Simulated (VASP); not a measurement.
Consider the following.

```xyz
1
Lattice="-1.6502 1.6387 1.6280 1.6502 -1.6387 1.6280 1.6502 1.6387 -1.6280" Properties=species:S:1:pos:R:3 pbc="T T T"
Nb     0.0000     0.0000     0.0000
```

Method: PBE GGA, VASP's PBE PAW potentials (set 64) (plane waves; VASP 6.6.1). Settings: 400 eV cut-off, 14×14×14 Γ-centred mesh, first-order Methfessel-Paxton smearing of 0.10 eV, potentials Nb_sv.

**Question.** What does the run give for the energy per atom (σ→0), pressure, band gap (on the k-mesh) with the smallest direct gap where there is one?

**Answer.** 
The band gap (on the k-mesh) comes out as none (metal, semimetal or under 0.01 eV) and the energy per atom (σ→0) is -10.200 eV/atom. The pressure is 4.37 GPa.

Total energies compare only between runs with the same potentials, cut-off and functional.

The compound is Nb in the bcc structure. The cell was not relaxed at this level, and the lattice is slightly strained from cubic to orthorhombic (Immm).
